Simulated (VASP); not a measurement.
# From one sheet to two: 1T-CdCl2 monolayer, part 5 of 6

What are the lattice, gap and band positions of 1T-CdCl2 monolayer, and what does a second sheet change?

VASP 6.6.1, plane waves and PAW; the level of theory is named at each step.

So far, gap on the k-mesh (eV): step 2 (relaxing the monolayer) 3.89; step 3 (a second relaxation) 3.89; step 5 (the slab in a field, field -0.1) 3.88; step 8 (a rigid stacking) 3.68.

### Step 10. A rigid stacking

Level of this step: optB86b-vdW; plane waves and PAW (Cd, Cl) (VASP).

Contents of INCAR:

```
SYSTEM = CdCl2
PREC = Normal
ENCUT = 360
EDIFF = 1E-05
NELM = 120
ISMEAR = 0
SIGMA = 0.03
LREAL = .FALSE.
ALGO = Fast
GGA = MK
AGGAC = 0
LUSE_VDW = .TRUE.
PARAM1 = 0.1234
PARAM2 = 1
LASPH = .TRUE.
NBANDS = 32
LORBIT = 11
LWAVE = .FALSE.
LCHARG = .FALSE.
KPAR = 4
IDIPOL = 3
LDIPOL = .TRUE.
DIPOL = 0.5 0.5 0.5
```

Contents of POSCAR:

```
CdCl2
1.0
    3.8153880003      0.0000000000      0.0000000000
   -1.9076940002      3.3042229336      0.0000000000
    0.0000000000      0.0000000000     26.0038439064
Cd Cl
2 4
Direct
    0.0000000000      0.0000000000      0.3836340900
    0.6666666700      0.3333333300      0.6163659100
    0.3333333300      0.6666666700      0.3268747500
    0.6666666700      0.3333333300      0.4403934300
    1.0000000000      0.0000000000      0.5596065700
    0.3333333300      0.6666666700      0.6731252500
```

Contents of KPOINTS:

```
Automatic mesh
0
Gamma
9 9 1
0 0 0
```

PAW data sets: Cd and Cl (PBE family, release 64).

Run with:

```console
$ mpirun -np 4 vasp_std
```

What it wrote:

```text
[... set-up lines as in an earlier step ...]
 entering main loop
       N       E                     dE             d eps       ncg     rms          rms(c)
DAV:   1     0.395762192849E+03    0.39576E+03   -0.18210E+04   776   0.987E+02
DAV:   2     0.389041514272E+02   -0.35686E+03   -0.34820E+03  1072   0.274E+02
DAV:   3    -0.264686614123E+01   -0.41551E+02   -0.41362E+02   840   0.925E+01
DAV:   4    -0.347654163145E+01   -0.82968E+00   -0.82758E+00   952   0.146E+01
[...]
RMM:  17    -0.222091646288E+01   -0.18014E-04   -0.11381E-05   593   0.121E-02    0.351E-03
RMM:  18    -0.222094646380E+01   -0.30001E-04   -0.89624E-06   578   0.211E-02    0.232E-03
RMM:  19    -0.222095173313E+01   -0.52693E-05   -0.14879E-06   468   0.652E-03
   1 F= -.22209517E+01 E0= -.22209517E+01  d E =-.191528E-15
```

It took 96 s on 4 MPI ranks of AMD EPYC 7R43, shared host; peak memory 1.7 GiB.

Parts of OUTCAR (step 10):

```text
  Total        0.0490356      0.0490356     -0.5779827     -0.0000000      0.0000000     -0.0000000
  in kB        0.2396497      0.2396497     -2.8247488     -0.0000000      0.0000000     -0.0000000
  external PRESSURE =      -0.7818165 kB  Pullay stress =       0.0000000 kB

 POSITION                                       TOTAL-FORCE (eV/Angst)
 -----------------------------------------------------------------------------------
      0.00000      0.00000      9.97596        -0.000000      0.000000      0.017818
      1.90769      1.10141     16.02788         0.000000      0.000000     -0.017818
     -0.00000      2.20282      8.50000        -0.000000     -0.000000      0.011541
      1.90769      1.10141     11.45192         0.000000     -0.000000      0.010648
      0.00000      0.00000     14.55192        -0.000000      0.000000     -0.010648
     -0.00000      2.20282     17.50384        -0.000000      0.000000     -0.011541
 -----------------------------------------------------------------------------------
    total drift:                                0.000012     -0.000007      0.000009

  FREE ENERGIE OF THE ION-ELECTRON SYSTEM (eV)
  ---------------------------------------------------
  free  energy   TOTEN  =        -2.2209517331 eV

  energy  without entropy=       -2.2209517331  energy(sigma->0) =       -2.22095173

[... 2 parts as in an earlier step ...]

[... 1 further part left out ...]
[key lines of the parts left out:]
E-fermi :  -4.4310
```

Energy at zero smearing: -2.22095 eV.

### Step 11. A rigid stacking

INCAR is that of step 10.

Contents of POSCAR:

```
CdCl2
1.0
    3.8153880003      0.0000000000      0.0000000000
   -1.9076940002      3.3042229336      0.0000000000
    0.0000000000      0.0000000000     26.0038439064
Cd Cl
2 4
Direct
    0.0000000000      0.0000000000      0.3836340900
    0.0000000000      0.0000000000      0.6163659100
    0.3333333300      0.6666666700      0.3268747500
    0.6666666700      0.3333333300      0.4403934300
    0.6666666700      0.3333333300      0.5596065700
    0.3333333300      0.6666666700      0.6731252500
```

KPOINTS is that of step 10.

Run with:

```console
$ mpirun -np 4 vasp_std
```

What it wrote:

```text
[... set-up lines as in an earlier step ...]
 entering main loop
       N       E                     dE             d eps       ncg     rms          rms(c)
DAV:   1     0.397887554065E+03    0.39789E+03   -0.18212E+04   784   0.987E+02
DAV:   2     0.390806792822E+02   -0.35881E+03   -0.34916E+03  1040   0.274E+02
DAV:   3    -0.253144042880E+01   -0.41612E+02   -0.41425E+02   848   0.933E+01
DAV:   4    -0.335097520476E+01   -0.81953E+00   -0.81792E+00   944   0.146E+01
[...]
RMM:  18    -0.209338415382E+01   -0.18227E-04   -0.39869E-06   546   0.133E-02    0.260E-03
RMM:  19    -0.209340178979E+01   -0.17636E-04   -0.37558E-06   549   0.111E-02    0.200E-03
RMM:  20    -0.209340359557E+01   -0.18058E-05   -0.12847E-06   370   0.430E-03
   1 F= -.20934036E+01 E0= -.20934036E+01  d E =-.169335E-19
```

Wall time 97 s (4 MPI ranks); peak memory 1.7 GiB; 6.4 min of CPU time.

Parts of OUTCAR (step 11):

```text
  Total       -0.0510052     -0.0510052      0.8639644      0.0000000      0.0000000      0.0000000
  in kB       -0.2492754     -0.2492754      4.2224141      0.0000000      0.0000000      0.0000000
  external PRESSURE =       1.2412878 kB  Pullay stress =       0.0000000 kB

 POSITION                                       TOTAL-FORCE (eV/Angst)
 -----------------------------------------------------------------------------------
      0.00000      0.00000      9.97596        -0.000000     -0.000000     -0.021762
      0.00000      0.00000     16.02788        -0.000000     -0.000000      0.021762
     -0.00000      2.20282      8.50000        -0.000000      0.000000      0.006336
      1.90769      1.10141     11.45192         0.000000     -0.000000     -0.362760
      1.90769      1.10141     14.55192         0.000000     -0.000000      0.362760
     -0.00000      2.20282     17.50384        -0.000000      0.000000     -0.006336
 -----------------------------------------------------------------------------------
    total drift:                               -0.000001      0.000000     -0.000000

  FREE ENERGIE OF THE ION-ELECTRON SYSTEM (eV)
  ---------------------------------------------------
  free  energy   TOTEN  =        -2.0934035956 eV

  energy  without entropy=       -2.0934035956  energy(sigma->0) =       -2.09340360

[... 2 parts as in an earlier step ...]

[... 1 further part left out ...]
[key lines of the parts left out:]
E-fermi :  -4.2507
```

Energy at zero smearing: -2.09340 eV.

### Step 12. A rigid stacking

INCAR is that of step 11.

Contents of POSCAR:

```
CdCl2
1.0
    3.8153880003      0.0000000000      0.0000000000
   -1.9076940002      3.3042229336      0.0000000000
    0.0000000000      0.0000000000     26.0038439064
Cd Cl
2 4
Direct
    0.0000000000      0.0000000000      0.3836340900
    0.3333333300      0.6666666700      0.6163659100
    0.3333333300      0.6666666700      0.3268747500
    0.6666666700      0.3333333300      0.4403934300
    0.0000000000      1.0000000000      0.5596065700
    0.6666666700      0.3333333300      0.6731252500
```

KPOINTS is that of step 11.

Run with:

```console
$ mpirun -np 4 vasp_std
```

What it wrote:

```text
[... set-up lines as in an earlier step ...]
 entering main loop
       N       E                     dE             d eps       ncg     rms          rms(c)
DAV:   1     0.397361782024E+03    0.39736E+03   -0.18218E+04   776   0.987E+02
DAV:   2     0.389425700791E+02   -0.35842E+03   -0.34921E+03  1048   0.274E+02
DAV:   3    -0.262985875894E+01   -0.41572E+02   -0.41385E+02   824   0.934E+01
DAV:   4    -0.347728158013E+01   -0.84742E+00   -0.84544E+00   960   0.148E+01
[...]
RMM:  17    -0.222106957949E+01   -0.16517E-04   -0.11213E-05   586   0.125E-02    0.341E-03
RMM:  18    -0.222109251509E+01   -0.22936E-04   -0.66219E-06   571   0.162E-02    0.223E-03
RMM:  19    -0.222109912030E+01   -0.66052E-05   -0.18275E-06   482   0.702E-03
   1 F= -.22210991E+01 E0= -.22210991E+01  d E =-.198612E-22
```

The job ended after 94 s (4 MPI ranks; peak memory 1.7 GiB; 6.2 min of CPU time).

Parts of OUTCAR (step 12):

```text
  Total        0.0478951      0.0478951     -0.5800422     -0.0000000      0.0000000     -0.0000000
  in kB        0.2340755      0.2340755     -2.8348142     -0.0000000      0.0000000     -0.0000000
  external PRESSURE =      -0.7888877 kB  Pullay stress =       0.0000000 kB

 POSITION                                       TOTAL-FORCE (eV/Angst)
 -----------------------------------------------------------------------------------
      0.00000      0.00000      9.97596         0.000000      0.000000      0.016258
     -0.00000      2.20282     16.02788        -0.000000      0.000000     -0.017879
     -0.00000      2.20282      8.50000        -0.000000      0.000000      0.011386
      1.90769      1.10141     11.45192         0.000000     -0.000000      0.014995
      0.00000      0.00000     14.55192         0.000000     -0.000000     -0.013413
      1.90769      1.10141     17.50384        -0.000000      0.000000     -0.011347
 -----------------------------------------------------------------------------------
    total drift:                               -0.000010      0.000008     -0.001446

  FREE ENERGIE OF THE ION-ELECTRON SYSTEM (eV)
  ---------------------------------------------------
  free  energy   TOTEN  =        -2.2210991203 eV

  energy  without entropy=       -2.2210991203  energy(sigma->0) =       -2.22109912

[... 2 parts as in an earlier step ...]

[... 1 further part left out ...]
[key lines of the parts left out:]
E-fermi :  -4.3897
```

Energy at zero smearing: -2.22110 eV.

### Step 13. Relaxing the bilayer

The lowest stacking relaxes at the monolayer's lattice.

Edit INCAR of step 12 so:

```diff
@@ -3,3 +3,3 @@
 ENCUT = 360
-EDIFF = 1E-05
+EDIFF = 1E-06
 NELM = 120
@@ -20,2 +20,8 @@
 KPAR = 4
+IBRION = 2
+NSW = 50
+ISIF = 2
+EDIFFG = -0.015
+POTIM = 0.4
+MAXMIX = 40
 IDIPOL = 3
```

POSCAR is that of step 12.

KPOINTS is that of step 12.

Run with:

```console
$ mpirun -np 4 vasp_std
```

What it wrote:

```text
[... set-up lines as in an earlier step ...]
 entering main loop
       N       E                     dE             d eps       ncg     rms          rms(c)
[... 5 cycles as in an earlier step ...]
RMM:   6    -0.229768272589E+01    0.11982E+01   -0.25248E+00   768   0.681E+00    0.947E+00
RMM:   7    -0.223950328535E+01    0.58179E-01   -0.12710E+00   768   0.417E+00    0.311E+00
RMM:   8    -0.221567627443E+01    0.23827E-01   -0.10343E-01   768   0.166E+00    0.112E+00
RMM:   9    -0.221857969039E+01   -0.29034E-02   -0.32333E-02   768   0.913E-01    0.345E-01
RMM:  10    -0.221861355885E+01   -0.33868E-04   -0.33822E-03   780   0.358E-01    0.169E-01
RMM:  11    -0.222018696489E+01   -0.15734E-02   -0.28397E-03   768   0.303E-01    0.166E-01
RMM:  12    -0.222017443385E+01    0.12531E-04   -0.57863E-04   786   0.148E-01    0.499E-02
RMM:  13    -0.222030371040E+01   -0.12928E-03   -0.21096E-04   768   0.698E-02    0.176E-02
RMM:  14    -0.222075456765E+01   -0.45086E-03   -0.20764E-04   788   0.512E-02    0.964E-03
RMM:  15    -0.222099573614E+01   -0.24117E-03   -0.20385E-04   814   0.475E-02    0.226E-02
RMM:  16    -0.222104574445E+01   -0.50008E-04   -0.30175E-05   702   0.237E-02    0.983E-03
RMM:  17    -0.222106882583E+01   -0.23081E-04   -0.14892E-05   610   0.139E-02    0.412E-03
RMM:  18    -0.222108949662E+01   -0.20671E-04   -0.62285E-06   616   0.149E-02    0.175E-03
RMM:  19    -0.222109944052E+01   -0.99439E-05   -0.28472E-06   523   0.837E-03    0.264E-03
RMM:  20    -0.222110132509E+01   -0.18846E-05   -0.76764E-07   450   0.357E-03    0.278E-03
RMM:  21    -0.222110667295E+01   -0.53479E-05   -0.21765E-06   517   0.601E-03    0.241E-03
RMM:  22    -0.222110717001E+01   -0.49706E-06   -0.13639E-07   322   0.196E-03
   1 F= -.22211072E+01 E0= -.22211072E+01  d E =-.222111E+01
 curvature:   0.00 expect dE= 0.000E+00 dE for cont linesearch  0.000E+00
 trial: gam= 0.00000 g(F)=  0.491E-04 g(S)=  0.000E+00 ort = 0.000E+00 (trialstep = 0.100E+01)
 search vector abs. value=  0.491E-04
 bond charge predicted
       N       E                     dE             d eps       ncg     rms          rms(c)
DAV:   1    -0.222114622645E+01   -0.39553E-04   -0.10933E-02   864   0.523E-01    0.216E-02
RMM:   2    -0.222122180590E+01   -0.75579E-04   -0.68668E-04   768   0.111E-01    0.856E-02
RMM:   3    -0.222112317886E+01    0.98627E-04   -0.28931E-04   768   0.684E-02    0.207E-02
RMM:   4    -0.222115123914E+01   -0.28060E-04   -0.10735E-04   758   0.410E-02    0.847E-03
RMM:   5    -0.222115562881E+01   -0.43897E-05   -0.12273E-05   602   0.173E-02    0.954E-03
RMM:   6    -0.222115527871E+01    0.35010E-06   -0.33375E-06   566   0.108E-02
   2 F= -.22211553E+01 E0= -.22211553E+01  d E =-.481087E-04
[... from here on, the cycles between the ionic steps are left out ...]
   3 F= -.22212960E+01 E0= -.22212960E+01  d E =-.188796E-03
   4 F= -.22215564E+01 E0= -.22215564E+01  d E =-.449254E-03
   5 F= -.22219652E+01 E0= -.22219652E+01  d E =-.858066E-03
   6 F= -.22223715E+01 E0= -.22223715E+01  d E =-.126433E-02
   7 F= -.22224102E+01 E0= -.22224102E+01  d E =-.387067E-04
   8 F= -.22225180E+01 E0= -.22225180E+01  d E =-.146504E-03
   9 F= -.22227456E+01 E0= -.22227456E+01  d E =-.374120E-03
  10 F= -.22231051E+01 E0= -.22231051E+01  d E =-.733579E-03
  11 F= -.22237498E+01 E0= -.22237498E+01  d E =-.137827E-02
  12 F= -.22241562E+01 E0= -.22241562E+01  d E =-.178472E-02
  13 F= -.22241384E+01 E0= -.22241384E+01  d E =-.176686E-02
  14 F= -.22241699E+01 E0= -.22241699E+01  d E =-.179835E-02
  15 F= -.22241718E+01 E0= -.22241718E+01  d E =-.180027E-02
  16 F= -.22241722E+01 E0= -.22241722E+01  d E =-.180066E-02
  17 F= -.22242439E+01 E0= -.22242439E+01  d E =-.716972E-04
 trial-energy change:   -0.000072  1 .order   -0.000074   -0.000093   -0.000056
 step:   2.5959(harm=  2.5959)  dis= 0.00189  next Energy=    -2.224288 (dE=-0.116E-03)
 bond charge predicted
       N       E                     dE             d eps       ncg     rms          rms(c)
DAV:   1    -0.222424623636E+01   -0.23879E-05   -0.48296E-02   816   0.109E+00    0.590E-02
RMM:   2    -0.222429661250E+01   -0.50376E-04   -0.73844E-04   768   0.149E-01    0.163E-01
RMM:   3    -0.222427875828E+01    0.17854E-04   -0.12512E-04   768   0.673E-02    0.228E-02
RMM:   4    -0.222428152921E+01   -0.27709E-05   -0.66924E-05   766   0.336E-02    0.724E-03
RMM:   5    -0.222428213381E+01   -0.60460E-06   -0.59116E-06   600   0.154E-02
  18 F= -.22242821E+01 E0= -.22242821E+01  d E =-.109971E-03
 curvature:  -1.30 expect dE=-0.121E-04 dE for cont linesearch -0.278E-06
 trial: gam= 0.15353 g(F)=  0.933E-05 g(S)=  0.000E+00 ort =-0.437E-05 (trialstep = 0.135E+01)
 search vector abs. value=  0.101E-04
 reached required accuracy - stopping structural energy minimisation
```

The job ended after 17 min (4 MPI ranks; peak memory 1.9 GiB).

Parts of OUTCAR (step 13):

```text
   NELECT =      52.0000    total number of electrons

 dipolmoment           0.000000      0.000000     -0.000292 electrons x Angstroem

 E-fermi :  -4.4402

 k-point     1 :       0.0000    0.0000    0.0000
  band No.  band energies     occupation
    ...
     22      -5.0582      2.00000
     23      -4.6444      2.00000
     24      -4.6444      2.00000
     25      -4.5888      2.00000
     26      -4.5888      2.00000
     27      -0.9160      0.00000
     28      -0.3895      0.00000
     29       1.6385      0.00000
     30       1.6993      0.00000
     31       2.6220      0.00000
    ...

Total vdW correction in eV:     10.6202092

  Total        0.1190583      0.1190583     -0.4145741     -0.0000000      0.0000000      0.0000000
  in kB        0.5818683      0.5818683     -2.0261291     -0.0000000      0.0000000      0.0000000
  external PRESSURE =      -0.2874642 kB  Pullay stress =       0.0000000 kB

 POSITION                                       TOTAL-FORCE (eV/Angst)
 -----------------------------------------------------------------------------------
      0.00000      0.00000     10.03902         0.000000     -0.000000     -0.004831
     -0.00000      2.20282     15.96448         0.000000     -0.000000      0.008207
     -0.00000      2.20282      8.56283         0.000000      0.000000      0.009048
      1.90769      1.10141     11.51245         0.000000     -0.000000     -0.003402
      0.00000      0.00000     14.49241         0.000000     -0.000000     -0.001596
      1.90769      1.10141     17.44034        -0.000000      0.000000     -0.007425
 -----------------------------------------------------------------------------------
    total drift:                               -0.000013      0.000003      0.000159

  FREE ENERGIE OF THE ION-ELECTRON SYSTEM (eV)
  ---------------------------------------------------
  free  energy   TOTEN  =        -2.2242821338 eV

  energy  without entropy=       -2.2242821338  energy(sigma->0) =       -2.22428213

Total vdW correction in eV:     10.6202179

 vacuum level on the upper side and lower side of the slab         2.476         2.491

[... 7 parts as in an earlier step ...]

[... 11 further parts left out ...]
```

CONTCAR:

```
CdCl2
   1.00000000000000
     3.8153880003000000    0.0000000000000000    0.0000000000000000
    -1.9076940002000000    3.3042229336000002    0.0000000000000000
     0.0000000000000000    0.0000000000000000   26.0038439064000002
  Cd              Cl
     2     4
Direct
     0.0000000000000000    0.0000000000000000    0.3860589537351518
     0.3333333300000021    0.6666666699999979    0.6139277402806870
     0.3333333300000021    0.6666666699999979    0.3292909030800132
     0.6666666699999979    0.3333333300000021    0.4427210265373437
     0.0000000000000000    0.0000000000000000    0.5573180781753133
     0.6666666699999979    0.3333333300000021    0.6706832981914910
```

The run keeps the 6 symmetry operations of its start, so it cannot find a distortion of lower symmetry.

Relaxation path:

```csv
step,energy less that of the first step (eV),largest force (eV/Å)
1,0.0000,0.0181
2,0.0000,0.0161
3,-0.0002,0.0158
4,-0.0004,0.0233
5,-0.0009,0.0353
6,-0.0013,0.0774
7,-0.0013,0.0754
8,-0.0014,0.0725
9,-0.0016,0.0633
10,-0.0020,0.0491
11,-0.0026,0.0254
12,-0.0030,0.0361
13,-0.0030,0.0199
14,-0.0031,0.0234
15,-0.0031,0.0285
16,-0.0031,0.0273
17,-0.0031,0.0185
18,-0.0032,0.0090
```

The atoms that moved most (Å):

```csv
atom,dx,dy,dz,length
Cl6,0.000,0.000,-0.064,0.064
Cd2,0.000,0.000,-0.063,0.063
Cd1,0.000,0.000,0.063,0.063
Cl3,0.000,0.000,0.063,0.063
Cl4,0.000,0.000,0.061,0.061
Cl5,0.000,0.000,-0.060,0.060
```

The relaxed structure:

```xyz
6
Lattice="3.8154 0.0000 0.0000 -1.9077 3.3042 0.0000 0.0000 0.0000 26.0038" Properties=species:S:1:pos:R:3
Cd    0.0000    0.0000   10.0390
Cd    0.0000    2.2028   15.9645
Cl    0.0000    2.2028    8.5628
Cl    1.9077    1.1014   11.5124
Cl   -1.9077    3.3042   14.4924
Cl    1.9077    1.1014   17.4403
```

Numbers from this step:

```
electronic cycles              : 163
free energy (TOTEN)            : -2.224 eV
Fermi energy                   : -4.440 eV
dipole moment                  : 0, 0, -2.92e-4 e·Å
gap on the k-mesh              : 3.673 eV
least direct gap on the k-mesh : 3.673 eV
```

The run ended after 18 ionic steps, 0.003 eV below its first step, once the forces on the free atoms met EDIFFG = -0.015.

(Part 5 of 6 ends here.)

[Lines on the potential files, build, host, timing and source positions are cut from VASP's logs without a mark.]

[Logs are printed without paths, hosts, clocks, repeated set-up lines and the standing remarks that a program may print on its own settings, such as how far it seeks lower states.]

[Hosts, paths, dates, database ids (printed as entryN), source tags and the programs' standing remarks are cut or masked in the printed files.]

[Runs that stopped without an error message from VASP are left out.]

[In band tables of VASP the shares of atoms and orbitals are scaled to a sum of 1 inside the atoms' spheres.]
